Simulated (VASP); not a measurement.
All values below come from PBE GGA, VASP's PBE PAW potentials (set 64) (plane waves; VASP).

Input for VASP

**POSCAR**
```
C32HSi32
1
    8.7583314356     0.0000000000     0.0000000000
    0.0000000000     8.7583314356    -0.0000000000
   -0.0000000000    -0.0000000000     8.7583314356
Si C H
32 32 1
Direct
  0.5003500000   0.0014320000  -0.0014390000
  0.7474240000   0.2479860000  -0.0030860000
  0.7510260000  -0.0015240000   0.2512130000
 -0.0016570000  -0.0005840000  -0.0014900000
  0.2503070000   0.2519290000  -0.0013320000
  0.5032750000   0.5011860000   0.0027720000
  0.7510560000   0.7503980000  -0.0009530000
  0.2484120000  -0.0014330000   0.2497090000
  0.4984720000   0.2496880000   0.2479730000
  0.7498870000   0.4990520000   0.2514290000
  0.4991300000   0.0011570000   0.4988980000
  0.7469830000   0.2482290000   0.5032450000
  0.7515410000  -0.0001710000   0.7506650000
 -0.0023950000   0.4972480000  -0.0025510000
  0.2512500000   0.7502820000   0.0014260000
  0.0015570000   0.2498640000   0.2523540000
  0.2509200000   0.4990780000   0.2503640000
  0.5019610000   0.7532480000   0.2524150000
  0.0029450000   0.0019790000   0.4998970000
  0.2470660000   0.2527000000   0.5009650000
  0.4980000000   0.5015870000   0.5010400000
  0.7531410000   0.7495560000   0.4970420000
  0.2502800000   0.0023220000   0.7477300000
  0.4989040000   0.2470050000   0.7525050000
  0.7513410000   0.5023490000   0.7515630000
 -0.0012810000   0.7494470000   0.2525950000
  0.0032450000   0.4990900000   0.4979700000
  0.2513680000   0.7498800000   0.4985350000
 -0.0019540000   0.2522830000   0.7523970000
  0.2502710000   0.4972170000   0.7523180000
  0.5032020000   0.7517270000   0.7489200000
 -0.0031270000   0.7469420000   0.7516700000
  0.6250750000   0.1277040000   0.1277270000
  0.8745930000   0.3717650000   0.1247030000
  0.8756250000   0.1217250000   0.3754050000
  0.1263290000   0.1245900000   0.1226390000
  0.3730870000   0.3742290000   0.1280030000
  0.6273790000   0.6241610000   0.1221940000
  0.8731080000   0.8743570000   0.1247860000
  0.3774810000   0.1255930000   0.3735100000
  0.6229450000   0.3750970000   0.3721600000
  0.8766980000   0.6263150000   0.3763020000
  0.6255010000   0.1238010000   0.6246230000
  0.8731460000   0.3763180000   0.6260350000
  0.8720200000   0.1220590000   0.8729290000
  0.1253670000   0.6228520000   0.1281110000
  0.3733750000   0.8779360000   0.1273340000
  0.1266840000   0.3761030000   0.3778480000
  0.3729110000   0.6228810000   0.3765530000
  0.6253000000   0.8721770000   0.3749230000
  0.1246920000   0.1230600000   0.6227790000
  0.3725460000   0.3744090000   0.6218980000
  0.6248550000   0.6234500000   0.6260470000
  0.8719570000   0.8721300000   0.6281630000
  0.3733510000   0.1263210000   0.8777220000
  0.6235610000   0.3766590000   0.8726470000
  0.8740310000   0.6265600000   0.8725190000
  0.1226170000   0.8776160000   0.3770570000
  0.1232150000   0.6272560000   0.6282010000
  0.3772960000   0.8775610000   0.6221940000
  0.1237250000   0.3734810000   0.8745240000
  0.3752390000   0.6268920000   0.8731480000
  0.6280860000   0.8763800000   0.8773430000
  0.1236560000   0.8751150000   0.8726350000
  0.3782890000   0.3750190000   0.3772640000
```

KPOINTS:
```
Automatic mesh
0
gamma
 1 1 1
```

### INCAR
```
IBRION  =  2   # conjugate gradients
ISYM  =  0
NELECT  =  258.0
EDIFF  =  1E-5   # SCF stop (eV)
SYSTEM  =  C32HSi32
SIGMA  =  0.05
NELMIN  =  4
EDIFFG  =  -0.03   # ionic stop
GGA  =  PE   # PBE
LASPH  =  .TRUE.   # aspherical one-centre terms
ISMEAR  =  0   # Gaussian
LWAVE  =  .FALSE.
NSW  =  60   # most ionic steps
LCHARG  =  .FALSE.
ENCUT  =  400   # plane-wave cut-off (eV)
ALGO  =  Fast
PREC  =  Normal
LREAL  =  Auto   # projection in real space or not
NELM  =  100   # most electronic steps
ISIF  =  2   # forces and stress, cell fixed
```

POTCAR, in this order: Si C H (PBE.64 set). Program: vasp_gam.

The resulting files:

**OSZICAR**
```
...
RMM:  11    -0.469958716327E+03   -0.78463E-02   -0.77127E-02   336   0.479E-01    0.291E-01
RMM:  12    -0.469959597424E+03   -0.88110E-03   -0.17446E-02   324   0.258E-01    0.163E-01
RMM:  13    -0.469958444087E+03    0.11533E-02   -0.27601E-03   328   0.102E-01    0.344E-02
RMM:  14    -0.469958491072E+03   -0.46985E-04   -0.93661E-04   331   0.554E-02    0.168E-02
RMM:  15    -0.469958502000E+03   -0.10928E-04   -0.87289E-05   322   0.217E-02    0.836E-03
RMM:  16    -0.469958504402E+03   -0.24017E-05   -0.14011E-05   202   0.802E-03
   1 F= -.46995850E+03 E0= -.46995850E+03  d E =-.469959E+03
       N       E                     dE             d eps       ncg     rms          rms(c)
DAV:   1    -0.470530124228E+03   -0.57162E+00   -0.17447E+02   344   0.346E+01    0.420E+00
RMM:   2    -0.470647835889E+03   -0.11771E+00   -0.40494E+00   324   0.503E+00    0.185E+00
RMM:   3    -0.470593698668E+03    0.54137E-01   -0.70755E-01   324   0.197E+00    0.963E-01
RMM:   4    -0.470593150423E+03    0.54824E-03   -0.16711E-01   327   0.877E-01    0.418E-01
RMM:   5    -0.470595157778E+03   -0.20074E-02   -0.27964E-02   343   0.375E-01    0.165E-01
RMM:   6    -0.470595593483E+03   -0.43570E-03   -0.50288E-03   338   0.163E-01    0.489E-02
RMM:   7    -0.470595664946E+03   -0.71463E-04   -0.97443E-04   347   0.724E-02    0.277E-02
RMM:   8    -0.470595680470E+03   -0.15524E-04   -0.19440E-04   335   0.334E-02    0.929E-03
RMM:   9    -0.470595683927E+03   -0.34568E-05   -0.53914E-05   268   0.169E-02
   2 F= -.47059568E+03 E0= -.47059568E+03  d E =-.637180E+00
       N       E                     dE             d eps       ncg     rms          rms(c)
DAV:   1    -0.470793809443E+03   -0.19813E+00   -0.18910E+01   344   0.114E+01    0.128E+00
RMM:   2    -0.470802740458E+03   -0.89310E-02   -0.41687E-01   324   0.160E+00    0.604E-01
RMM:   3    -0.470796738716E+03    0.60017E-02   -0.78776E-02   324   0.644E-01    0.262E-01
RMM:   4    -0.470797123684E+03   -0.38497E-03   -0.16500E-02   327   0.282E-01    0.112E-01
RMM:   5    -0.470797280821E+03   -0.15714E-03   -0.27032E-03   338   0.120E-01    0.431E-02
RMM:   6    -0.470797329929E+03   -0.49108E-04   -0.57093E-04   340   0.527E-02    0.165E-02
RMM:   7    -0.470797337919E+03   -0.79902E-05   -0.96411E-05   320   0.231E-02
   3 F= -.47079734E+03 E0= -.47079734E+03  d E =-.838834E+00
       N       E                     dE             d eps       ncg     rms          rms(c)
DAV:   1    -0.470891019997E+03   -0.93690E-01   -0.12356E+01   344   0.942E+00    0.100E+00
RMM:   2    -0.470895882614E+03   -0.48626E-02   -0.24902E-01   324   0.124E+00    0.448E-01
RMM:   3    -0.470893661191E+03    0.22214E-02   -0.47431E-02   324   0.492E-01    0.223E-01
RMM:   4    -0.470893936920E+03   -0.27573E-03   -0.11114E-02   332   0.215E-01    0.945E-02
RMM:   5    -0.470894032322E+03   -0.95402E-04   -0.16325E-03   335   0.940E-02    0.417E-02
RMM:   6    -0.470894058850E+03   -0.26528E-04   -0.37069E-04   335   0.432E-02    0.134E-02
RMM:   7    -0.470894063721E+03   -0.48708E-05   -0.69527E-05   291   0.189E-02
   4 F= -.47089406E+03 E0= -.47089406E+03  d E =-.967258E-01
       N       E                     dE             d eps       ncg     rms          rms(c)
DAV:   1    -0.470894836402E+03   -0.77755E-03   -0.87027E-02   376   0.791E-01    0.841E-02
RMM:   2    -0.470894870039E+03   -0.33638E-04   -0.17556E-03   324   0.103E-01    0.373E-02
RMM:   3    -0.470894855032E+03    0.15007E-04   -0.32321E-04   324   0.407E-02    0.189E-02
RMM:   4    -0.470894855912E+03   -0.87911E-06   -0.75006E-05   308   0.176E-02
   5 F= -.47089486E+03 E0= -.47089486E+03  d E =-.975180E-01
       N       E                     dE             d eps       ncg     rms          rms(c)
DAV:   1    -0.470910846445E+03   -0.15991E-01   -0.30986E+00   324   0.469E+00    0.476E-01
RMM:   2    -0.470911236125E+03   -0.38968E-03   -0.56452E-02   324   0.594E-01    0.219E-01
RMM:   3    -0.470910271141E+03    0.96498E-03   -0.12402E-02   325   0.243E-01    0.940E-02
RMM:   4    -0.470910430012E+03   -0.15887E-03   -0.29829E-03   332   0.106E-01    0.482E-02
RMM:   5    -0.470910446600E+03   -0.16588E-04   -0.39168E-04   332   0.460E-02    0.211E-02
RMM:   6    -0.470910455499E+03   -0.88982E-05   -0.10680E-04   323   0.217E-02    0.743E-03
RMM:   7    -0.470910456303E+03   -0.80454E-06   -0.17366E-05   201   0.926E-03
   6 F= -.47091046E+03 E0= -.47091046E+03  d E =-.156004E-01
       N       E                     dE             d eps       ncg     rms          rms(c)
DAV:   1    -0.470911545903E+03   -0.10904E-02   -0.12734E-01   344   0.951E-01    0.960E-02
RMM:   2    -0.470911557095E+03   -0.11192E-04   -0.22979E-03   324   0.120E-01    0.443E-02
RMM:   3    -0.470911517005E+03    0.40089E-04   -0.50568E-04   325   0.490E-02    0.190E-02
RMM:   4    -0.470911523303E+03   -0.62974E-05   -0.12101E-04   332   0.213E-02    0.976E-03
RMM:   5    -0.470911523655E+03   -0.35238E-06   -0.14398E-05   196   0.911E-03
   7 F= -.47091152E+03 E0= -.47091152E+03  d E =-.166677E-01
       N       E                     dE             d eps       ncg     rms          rms(c)
DAV:   1    -0.470915329296E+03   -0.38060E-02   -0.49514E-01   324   0.188E+00    0.184E-01
RMM:   2    -0.470915403072E+03   -0.73776E-04   -0.86461E-03   324   0.229E-01    0.847E-02
RMM:   3    -0.470915303232E+03    0.99840E-04   -0.19287E-03   327   0.939E-02    0.401E-02
RMM:   4    -0.470915322824E+03   -0.19593E-04   -0.44669E-04   341   0.412E-02    0.198E-02
RMM:   5    -0.470915325596E+03   -0.27719E-05   -0.57977E-05   270   0.172E-02
   8 F= -.47091533E+03 E0= -.47091533E+03  d E =-.380194E-02
       N       E                     dE             d eps       ncg     rms          rms(c)
DAV:   1    -0.470915332440E+03   -0.96152E-05   -0.70582E-04   384   0.704E-02    0.780E-03
RMM:   2    -0.470915333059E+03   -0.61946E-06   -0.16051E-05   191   0.983E-03    0.386E-03
RMM:   3    -0.470915333176E+03   -0.11641E-06   -0.32903E-06   186   0.403E-03    0.202E-03
RMM:   4    -0.470915333211E+03   -0.35550E-07   -0.55347E-07   105   0.188E-03
   9 F= -.47091533E+03 E0= -.47091533E+03  d E =-.380956E-02
       N       E                     dE             d eps       ncg     rms          rms(c)
DAV:   1    -0.470917312713E+03   -0.19795E-02   -0.22505E-01   324   0.127E+00    0.116E-01
RMM:   2    -0.470917402060E+03   -0.89347E-04   -0.32572E-03   324   0.143E-01    0.546E-02
RMM:   3    -0.470917376282E+03    0.25778E-04   -0.71842E-04   327   0.589E-02    0.249E-02
RMM:   4    -0.470917387329E+03   -0.11047E-04   -0.18030E-04   343   0.260E-02    0.122E-02
RMM:   5    -0.470917388869E+03   -0.15399E-05   -0.20215E-05   205   0.103E-02
  10 F= -.47091739E+03 E0= -.47091739E+03  d E =-.205566E-02
       N       E                     dE             d eps       ncg     rms          rms(c)
DAV:   1    -0.470917639631E+03   -0.25230E-03   -0.55355E-02   326   0.630E-01    0.576E-02
RMM:   2    -0.470917663800E+03   -0.24169E-04   -0.82202E-04   324   0.719E-02    0.272E-02
RMM:   3    -0.470917658535E+03    0.52654E-05   -0.18307E-04   327   0.296E-02    0.125E-02
RMM:   4    -0.470917661383E+03   -0.28483E-05   -0.45616E-05   244   0.131E-02
  11 F= -.47091766E+03 E0= -.47091766E+03  d E =-.232817E-02
       N       E                     dE             d eps       ncg     rms          rms(c)
DAV:   1    -0.470918226617E+03   -0.56808E-03   -0.10454E-01   324   0.866E-01    0.815E-02
RMM:   2    -0.470918236604E+03   -0.99871E-05   -0.15362E-03   324   0.970E-02    0.374E-02
RMM:   3    -0.470918219608E+03    0.16996E-04   -0.36860E-04   327   0.408E-02    0.166E-02
RMM:   4    -0.470918224966E+03   -0.53579E-05   -0.84581E-05   304   0.178E-02
  12 F= -.47091822E+03 E0= -.47091822E+03  d E =-.563583E-03
```

### OUTCAR
```
------------------------ aborting loop because EDIFF is reached ----------------------------------------
  FORCE on cell =-STRESS in cart. coord.  units (eV):
  Direction    XX          YY          ZZ          XY          YZ          ZX
  --------------------------------------------------------------------------------------
  Total        9.2928823      9.3018431      9.2890135     -0.0013494      0.0235023      0.0088682
  in kB       22.1613846     22.1827540     22.1521584     -0.0032180      0.0560475      0.0211485
  external PRESSURE =      22.1654323 kB  Pullay stress =       0.0000000 kB
  volume of cell :      671.84
      direct lattice vectors                 reciprocal lattice vectors
     8.758331436  0.000000000  0.000000000     0.114176999  0.000000000  0.000000000
     0.000000000  8.758331436  0.000000000     0.000000000  0.114176999  0.000000000
     0.000000000  0.000000000  8.758331436     0.000000000  0.000000000  0.114176999
  FREE ENERGIE OF THE ION-ELECTRON SYSTEM (eV)
  ---------------------------------------------------
  free  energy   TOTEN  =      -470.9182249660 eV

  energy  without entropy=     -470.9182249660  energy(sigma->0) =     -470.91822497

 reached required accuracy - stopping structural energy minimisation
```
(Selected blocks of OUTCAR.)

### CONTCAR
```
C32HSi32
   1.00000000000000
     8.7583314356000006    0.0000000000000000    0.0000000000000000
     0.0000000000000000    8.7583314356000006    0.0000000000000000
     0.0000000000000000    0.0000000000000000    8.7583314356000006
  Si              C               H
    32    32     1
Direct
     0.4998103540061573    0.9997978905782533    0.0000466697640631
     0.7500000580310464    0.2498895037438246    0.0000121391615855
     0.7499972045112629    0.9998530333258140    0.2500159897422488
     0.9995591837889444    0.9996569742877425    0.9997735768729862
     0.2498723773324652    0.2501245150258182    0.9985088404082453
     0.4998454073643567    0.4999055401583722    0.9983985431566992
     0.7501732582597648    0.7503034970090093    0.9999142870750046
     0.2499029500869223    0.9981562499304563    0.2502073728944816
     0.4971336359488829    0.2527958928666418    0.2528888088376819
     0.7517155313784039    0.4999164637892738    0.2502625678605291
     0.4997990147325276    0.9982134380176840    0.4999390927579564
     0.7516891795634458    0.2500620234770480    0.5001613657178086
     0.7501187628567941    0.9995736683279253    0.7504579492484654
     0.9997223949100779    0.4999952753850872    0.0000993330144510
     0.2498351836513277    0.7500551803136712    0.0000411396858162
     0.9980655336462149    0.2499491665052879    0.2502791793726159
     0.2526540397022376    0.4972965816430574    0.2529410327348442
     0.4998477795060206    0.7516690882665562    0.2502382856461701
     0.9997018690945697    0.9997138985898631    0.5002132697035697
     0.2526748003921788    0.2526581152320967    0.4974540348414608
     0.4970926141730892    0.4972498630550619    0.4974850019330624
     0.7500225395568895    0.7500410187183771    0.5001251990403864
     0.2497890309385175    0.9999132827468459    0.7503485976291138
     0.4997504040888844    0.2500023965018581    0.7520342113909355
     0.7499891561518893    0.5000359440722169    0.7503389790807284
     0.9998497225342271    0.7501169167405938    0.2500604885938181
     0.9982152936987057    0.4998540263440594    0.5000694956593607
     0.2499777007668156    0.7517659180678429    0.5001932548126323
     0.9997820561910515    0.2499974861222018    0.7502784098432992
     0.2499144167964007    0.4999320860816847    0.7520054157066316
     0.4998796486015344    0.7501546003015064    0.7503070044426206
     0.9994954505133181    0.7502017400187847    0.7505371203239677
     0.6242869188528590    0.1254491840903518    0.1255871497426622
     0.8748584579957230    0.3748823942534015    0.1239864952859115
     0.8748331106783066    0.1236929933497977    0.3752089418874642
     0.1248387216330136    0.1249692098768953    0.1251518992168912
     0.3748811680746835    0.3750557686331503    0.1200692585590023
     0.6249185604298180    0.6249490971334505    0.1252126507429084
     0.8749256996184097    0.8750043731216676    0.1247993758786938
     0.3748680933123587    0.1198629295493827    0.3750874600900527
     0.6300653640442534    0.3750156485535098    0.3752188919059424
     0.8749972553511545    0.6261859960348680    0.3751332651101146
     0.6247817236097757    0.1249326657973791    0.6251629953475194
     0.8749166814596465    0.3750514348477673    0.6264044558141090
     0.8748018519019043    0.1245906782270715    0.8750588435377490
     0.1253717188560740    0.6244234624239272    0.1256535265125680
     0.3748240723729194    0.8748850446825185    0.1239961916337088
     0.1198423571381280    0.3749174123919079    0.3751570286254401
     0.3748584758266265    0.6301254498341410    0.3752606739569738
     0.6260849663127837    0.8749231421824654    0.3750886948132359
     0.1253224093097907    0.1254714845188831    0.6246497266248294
     0.3748546318588923    0.3749521290470983    0.6303723857205485
     0.6243387467745976    0.6245225826481664    0.6246654072328899
     0.8748357306786232    0.8748304622149099    0.6255368162111938
     0.3747562788809841    0.1238310675060529    0.8752754356554944
     0.6260725741691489    0.3749416909451858    0.8751489505198530
     0.8747836275393912    0.6253051814420248    0.8752577047009522
     0.1237158442365910    0.8749390625557841    0.3752087575593241
     0.1248753829933710    0.6249510017531434    0.6252121740040855
     0.3748928740436741    0.8751290828036229    0.6263628115839197
     0.1236512730099285    0.3750033213593812    0.8752225779415671
     0.3748818971538451    0.6261620936371737    0.8751532478959302
     0.6251745083135370    0.8749406609237570    0.8752149174564289
     0.1244996133603107    0.8748976383442080    0.8751480160593915
     0.3751528574339549    0.3750753800724096    0.3753816152194049
```

At this cut-off the stress carries a Pulay error, which pulls relaxed volumes low. The cell is charged, with a uniform compensating background. The supercell is sampled at Γ alone, which is coarse: total energies, pressure and levels can be off, energies of defects by several tenths of an eV.

The cell is a supercell with a defect, built from SiC (zinc blende): H on a tetrahedral interstitial site with four Si neighbours, charge -1. This is one end point of a hop between interstitial sites. The run is not spin-polarised, so no state with unpaired spins was tried.
